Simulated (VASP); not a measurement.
# KCl in VASP: how settings move the PBE single point

Aim: see what changed inputs do to the PBE single point of zincblende KCl, under -1.0 % strain along [111] alone. This is a trial cell built on a prototype, not taken from a measured structure, and it needn't be the compound's ground state.

Code: VASP 6.6.1. PAW datasets, plane waves. No spin polarisation and no zero-point or thermal motion; the cell was built from a prototype and may be hypothetical.

### Step 1. Starting point

The cell comes from an earlier relaxation with r2SCAN in another program, then strained, with the atoms relaxed again.

The symmetry is R3m (No. 160, trigonal); conventional cell a = 4.960 Å, c = 12.028 Å, 42.71 Å³ an atom. Near K stand 4 Cl at 3.03 Å; near Cl stand 4 K at 3.03 Å.

The structure in full:

```xyz
2
Lattice="-0.0234 3.4839 3.4839 3.4839 -0.0234 3.4839 3.4839 3.4839 -0.0234" Properties=species:S:1:pos:R:3 pbc="T T T"
K    -0.0056   -0.0056   -0.0056
Cl    1.7417    1.7417    1.7417
```

### Step 2. The reference run

The input, INCAR:

```
ENCUT = 520.000000
SIGMA = 0.020000
EDIFF = 1.00e-07
GGA = PE
PREC = Accurate
IBRION = -1
ISIF = 2
ISMEAR = -1
NBANDS = 15
NELM = 120
NSW = 0
LASPH = .TRUE.
LCHARG = .TRUE.
LELF = .TRUE.
LWAVE = .FALSE.
LREAL = .FALSE.
```

The input, KPOINTS:

```
KPOINTS created by Atomic Simulation Environment
0
Gamma
6 6 6
0 0 0
```

The input, POSCAR:

```
K  Cl
 1.0000000000000000
    -0.0233818855000000    3.4839009448999998    3.4839009448999998
     3.4839009448999998   -0.0233818855000000    3.4839009448999998
     3.4839009448999998    3.4839009448999998   -0.0233818855000000
 K   Cl
   1   1
Cartesian
 -0.0055528556104242 -0.0055528556104242 -0.0055528556104242
  1.7416578566854239  1.7416578566854239  1.7416578566854242
```

A file KPOINTS_OPT adds named points for the levels; it doesn't enter the self-consistent loop.

Potentials: the recommended PBE PAW datasets, 16 valence electrons.

Started as:

```
mpirun -np 1 vasp_std
```

The closing lines of the self-consistent loop in OSZICAR:

```text
DAV:  12    -0.661641949150E+01   -0.12206E-04   -0.10865E-05   981   0.267E-02    0.809E-03
DAV:  13    -0.661642004364E+01   -0.55214E-06   -0.18934E-06  1338   0.103E-02    0.213E-03
DAV:  14    -0.661642003889E+01    0.47437E-08   -0.13774E-07  1029   0.280E-03
   1 F= -.66164200E+01 E0= -.66164200E+01  d E =-.992317E-11
```

It took 46 s on 1 MPI rank of Intel Xeon Platinum 8488C, shared host; peak memory 0.25 GiB.

It gives: energy (σ→0) -6.6164 eV, pressure 0.42 GPa, gap on the mesh 4.79 eV.

### Step 3. Variant 1

The input, INCAR:

```
ENCUT = 520.000000
SIGMA = 0.020000
GGA = PE
PREC = Accurate
IBRION = -1
ISIF = 2
ISMEAR = -1
NBANDS = 15
NSW = 0
LASPH = .TRUE.
LCHARG = .FALSE.
LWAVE = .FALSE.
LREAL = .FALSE.
EDIFF = 0.0001
NELM = 51
```

The input, KPOINTS:

```
KPOINTS created by Atomic Simulation Environment
0
Gamma
3 3 3
0 0 0
```

POSCAR is that of step 2.

Started as:

```
mpirun -np 1 vasp_std
```

Printed to the terminal (iteration lines stand in OSZICAR):

```text
POSCAR found type information on POSCAR K Cl
 POSCAR found :  2 types and       2 ions
 LDA part: xc-table for (Slater+PW92), standard interpolation
 POSCAR, INCAR and KPOINTS ok, starting setup
 FFT: planning ... GRIDC
 FFT: planning ... GRID_SOFT
 FFT: planning ... GRID
 WAVECAR not read
 entering main loop
```

OSZICAR:

```text
N       E                     dE             d eps       ncg     rms          rms(c)
DAV:   1     0.108046783039E+03    0.10805E+03   -0.65445E+03   180   0.900E+02
DAV:   2     0.142391946714E+01   -0.10662E+03   -0.96363E+02   229   0.230E+02
DAV:   3    -0.677279039507E+01   -0.81967E+01   -0.81366E+01   257   0.560E+01
DAV:   4    -0.709408077051E+01   -0.32129E+00   -0.32125E+00   286   0.106E+01
DAV:   5    -0.709645948056E+01   -0.23787E-02   -0.23787E-02   257   0.102E+00    0.352E+00
DAV:   6    -0.662901117431E+01    0.46745E+00   -0.72454E-01   222   0.376E+00    0.276E+00
DAV:   7    -0.658774787120E+01    0.41263E-01   -0.19244E-01   264   0.212E+00    0.166E+00
DAV:   8    -0.661091494284E+01   -0.23167E-01   -0.28541E-02   212   0.116E+00    0.307E-01
DAV:   9    -0.661314793402E+01   -0.22330E-02   -0.22856E-03   243   0.258E-01    0.168E-01
DAV:  10    -0.661582456962E+01   -0.26766E-02   -0.19415E-03   180   0.261E-01    0.331E-02
DAV:  11    -0.661585948748E+01   -0.34918E-04   -0.56230E-05   197   0.511E-02
   1 F= -.66158595E+01 E0= -.66158595E+01  d E =-.121822E-10
```

OUTCAR, selected sections:

```text
k-points           NKPTS =      6   k-points in BZ     NKDIM =      6   number of bands    NBANDS=     15

   NELECT =      16.0000    total number of electrons

   dimension x,y,z NGX =    40 NGY =   40 NGZ =   40
   dimension x,y,z NGXF=    80 NGYF=   80 NGZF=   80

  energy-cutoff  :      520.00
  volume of cell :       85.42
      direct lattice vectors                 reciprocal lattice vectors
    -0.023381886  3.483900945  3.483900945    -0.142080500  0.143040503  0.143040503
     3.483900945 -0.023381886  3.483900945     0.143040503 -0.142080500  0.143040503
     3.483900945  3.483900945 -0.023381886     0.143040503  0.143040503 -0.142080500

 k-points in reciprocal lattice and weights: KPOINTS created by Atomic Simulation Env
   0.00000000  0.00000000  0.00000000       0.037
   0.33333333  0.00000000  0.00000000       0.222
   0.33333333  0.33333333  0.00000000       0.222
  -0.33333333  0.33333333  0.00000000       0.222
   0.33333333  0.33333333  0.33333333       0.074
  -0.33333333  0.33333333  0.33333333       0.222

 E-fermi :  -2.6812

 k-point     1 :       0.0000    0.0000    0.0000
  band No.  band energies     occupation
      1     -30.4030      2.00000
      2     -14.9341      2.00000
      3     -13.9011      2.00000
      4     -13.9000      2.00000
      5     -13.9000      2.00000
      6      -3.2296      2.00000
      7      -3.2296      2.00000
      8      -3.2162      2.00000
      9       1.6069      0.00000
     10       6.2018      0.00000
     11       6.2018      0.00000
     12       7.1936      0.00000
     13       7.2230      0.00000
     14       7.2230      0.00000
     15       8.2481      0.00000

 k-point     2 :       0.3333    0.0000    0.0000
  band No.  band energies     occupation
      1     -30.4008      2.00000
      2     -15.0822      2.00000
      3     -13.9092      2.00000
      4     -13.9079      2.00000
      5     -13.7370      2.00000
      6      -3.4740      2.00000
      7      -3.2029      2.00000
      8      -3.1965      2.00000
      9       3.0372      0.00000
     10       5.5006      0.00000
     11       5.7384      0.00000
     12       5.8111      0.00000
     13       7.3614      0.00000
     14       7.4400      0.00000
     15       7.5006      0.00000

 k-point     3 :       0.3333    0.3333    0.0000
  band No.  band energies     occupation
      1     -30.4000      2.00000
      2     -15.1203      2.00000
      3     -13.9205      2.00000
      4     -13.9201      2.00000
      5     -13.6761      2.00000
      6      -3.5288      2.00000
      7      -3.1993      2.00000
      8      -3.1906      2.00000
      9       3.3119      0.00000
     10       4.4961      0.00000
     11       6.2333      0.00000
     12       7.0726      0.00000
     13       7.3062      0.00000
     14       7.3287      0.00000
     15       8.2842      0.00000

[... the tables of k-points 4 to 6 left out ...]

  Total        0.2214417      0.2214417      0.2214417      0.0089001      0.0089001      0.0089001
  in kB        4.1532918      4.1532918      4.1532918      0.1669271      0.1669271      0.1669271
  external PRESSURE =       4.1532918 kB  Pullay stress =       0.0000000 kB

 POSITION                                       TOTAL-FORCE (eV/Angst)
 -----------------------------------------------------------------------------------
      6.93887      6.93887      6.93887         0.000229      0.000229      0.000229
      1.74166      1.74166      1.74166        -0.000229     -0.000229     -0.000229
 -----------------------------------------------------------------------------------
    total drift:                               -0.000022     -0.000022     -0.000022

  FREE ENERGIE OF THE ION-ELECTRON SYSTEM (eV)
  ---------------------------------------------------
  free  energy   TOTEN  =        -6.6158594875 eV

  energy  without entropy=       -6.6158594875  energy(sigma->0) =       -6.61585949
```

Run time: 11 s. Hardware: 1 MPI rank of Intel Xeon Platinum 8488C, shared host; peak memory 0.23 GiB.

Changed: EDIFF = 0.0001, NELM = 51, mesh 3×3×3. The run ends normally. Against the reference the energy moves by +0.3 meV/atom.

### Step 4. Variant 2

The input, INCAR:

```
SIGMA = 0.020000
EDIFF = 1.00e-07
GGA = PE
PREC = Accurate
IBRION = -1
ISIF = 2
ISMEAR = -1
NBANDS = 15
NSW = 0
LASPH = .TRUE.
LCHARG = .FALSE.
LWAVE = .FALSE.
LREAL = .FALSE.
ENCUT = 500
NELM = 54
```

KPOINTS is that of step 2.

POSCAR is that of step 2.

Started as:

```
mpirun -np 1 vasp_std
```

Standard output, without the iteration lines:

```text
POSCAR found type information on POSCAR K Cl
 POSCAR found :  2 types and       2 ions
 LDA part: xc-table for (Slater+PW92), standard interpolation
 POSCAR, INCAR and KPOINTS ok, starting setup
 FFT: planning ... GRIDC
 FFT: planning ... GRID_SOFT
 FFT: planning ... GRID
 WAVECAR not read
 entering main loop
```

OSZICAR:

```text
N       E                     dE             d eps       ncg     rms          rms(c)
DAV:   1     0.102342655368E+03    0.10234E+03   -0.65695E+03   960   0.885E+02
DAV:   2     0.657640775536E+00   -0.10169E+03   -0.93267E+02  1251   0.222E+02
DAV:   3    -0.678816881060E+01   -0.74458E+01   -0.74117E+01  1331   0.539E+01
DAV:   4    -0.709474677758E+01   -0.30658E+00   -0.30646E+00  1599   0.989E+00
DAV:   5    -0.709649463085E+01   -0.17479E-02   -0.17478E-02  1352   0.851E-01    0.352E+00
DAV:   6    -0.662920680629E+01    0.46729E+00   -0.70097E-01  1233   0.376E+00    0.274E+00
DAV:   7    -0.658818393339E+01    0.41023E-01   -0.18899E-01  1338   0.213E+00    0.167E+00
DAV:   8    -0.661156070314E+01   -0.23377E-01   -0.30072E-02  1231   0.116E+00    0.320E-01
DAV:   9    -0.661350572286E+01   -0.19450E-02   -0.20890E-03  1268   0.245E-01    0.169E-01
DAV:  10    -0.661619856129E+01   -0.26928E-02   -0.19153E-03   960   0.264E-01    0.333E-02
DAV:  11    -0.661623574489E+01   -0.37184E-04   -0.57925E-05  1217   0.509E-02    0.760E-03
DAV:  12    -0.661624810240E+01   -0.12358E-04   -0.10936E-05   981   0.265E-02    0.848E-03
DAV:  13    -0.661624863281E+01   -0.53041E-06   -0.21179E-06  1338   0.109E-02    0.227E-03
DAV:  14    -0.661624861322E+01    0.19592E-07   -0.13309E-07  1021   0.269E-03
   1 F= -.66162486E+01 E0= -.66162486E+01  d E =-.100165E-10
```

Parts of OUTCAR:

```text
k-points           NKPTS =     32   k-points in BZ     NKDIM =     32   number of bands    NBANDS=     15

   NELECT =      16.0000    total number of electrons

   dimension x,y,z NGX =    36 NGY =   36 NGZ =   36
   dimension x,y,z NGXF=    72 NGYF=   72 NGZF=   72

  energy-cutoff  :      500.00
  volume of cell :       85.42
      direct lattice vectors                 reciprocal lattice vectors
    -0.023381886  3.483900945  3.483900945    -0.142080500  0.143040503  0.143040503
     3.483900945 -0.023381886  3.483900945     0.143040503 -0.142080500  0.143040503
     3.483900945  3.483900945 -0.023381886     0.143040503  0.143040503 -0.142080500

 k-points in reciprocal lattice and weights: KPOINTS created by Atomic Simulation Env
   0.00000000  0.00000000  0.00000000       0.005
   0.16666667 -0.00000000 -0.00000000       0.028
   0.33333333  0.00000000  0.00000000       0.028
   0.50000000  0.00000000  0.00000000       0.014
   0.16666667  0.16666667 -0.00000000       0.028
   0.33333333  0.16666667  0.00000000       0.056
   0.50000000  0.16666667  0.00000000       0.056
  -0.33333333  0.16666667 -0.00000000       0.056
[... 24 more k-points ...]

 E-fermi :  -2.6829

 k-point     1 :       0.0000    0.0000    0.0000
  band No.  band energies     occupation
      1     -30.4017      2.00000
      2     -14.9359      2.00000
      3     -13.8997      2.00000
      4     -13.8986      2.00000
      5     -13.8986      2.00000
      6      -3.2308      2.00000
      7      -3.2308      2.00000
      8      -3.2174      2.00000
      9       1.6094      0.00000
     10       6.2013      0.00000
     11       6.2013      0.00000
     12       7.1941      0.00000
     13       7.2234      0.00000
     14       7.2234      0.00000
     15       8.2468      0.00000

 k-point     2 :       0.1667   -0.0000   -0.0000
  band No.  band energies     occupation
      1     -30.4010      2.00000
      2     -14.9902      2.00000
      3     -13.9023      2.00000
      4     -13.9013      2.00000
      5     -13.8392      2.00000
      6      -3.3250      2.00000
      7      -3.2217      2.00000
      8      -3.2115      2.00000
      9       2.0416      0.00000
     10       5.9217      0.00000
     11       5.9482      0.00000
     12       6.8718      0.00000
     13       7.4453      0.00000
     14       7.6028      0.00000
     15       7.6139      0.00000

 k-point     3 :       0.3333    0.0000    0.0000
  band No.  band energies     occupation
      1     -30.3994      2.00000
      2     -15.0836      2.00000
      3     -13.9078      2.00000
      4     -13.9065      2.00000
      5     -13.7360      2.00000
      6      -3.4751      2.00000
      7      -3.2042      2.00000
      8      -3.1977      2.00000
      9       3.0397      0.00000
     10       5.5027      0.00000
     11       5.7382      0.00000
     12       5.8110      0.00000
     13       7.3621      0.00000
     14       7.4399      0.00000
     15       7.5007      0.00000

[... the tables of k-points 4 to 32 left out ...]

  Total        0.2208586      0.2208586      0.2208586      0.0087929      0.0087929      0.0087929
  in kB        4.1423547      4.1423547      4.1423547      0.1649164      0.1649164      0.1649164
  external PRESSURE =       4.1423547 kB  Pullay stress =       0.0000000 kB

 POSITION                                       TOTAL-FORCE (eV/Angst)
 -----------------------------------------------------------------------------------
      6.93887      6.93887      6.93887         0.000018      0.000018      0.000018
      1.74166      1.74166      1.74166        -0.000018     -0.000018     -0.000018
 -----------------------------------------------------------------------------------
    total drift:                               -0.000062     -0.000062     -0.000062

  FREE ENERGIE OF THE ION-ELECTRON SYSTEM (eV)
  ---------------------------------------------------
  free  energy   TOTEN  =        -6.6162486132 eV

  energy  without entropy=       -6.6162486132  energy(sigma->0) =       -6.61624861
```

Wall time 29 s (1 MPI rank of Intel Xeon Platinum 8488C, shared host); peak memory 0.21 GiB.

Changed: ENCUT = 500, NELM = 54. The run ends normally. Against the reference the energy moves by +0.1 meV/atom.

[end of part 1 of 2]
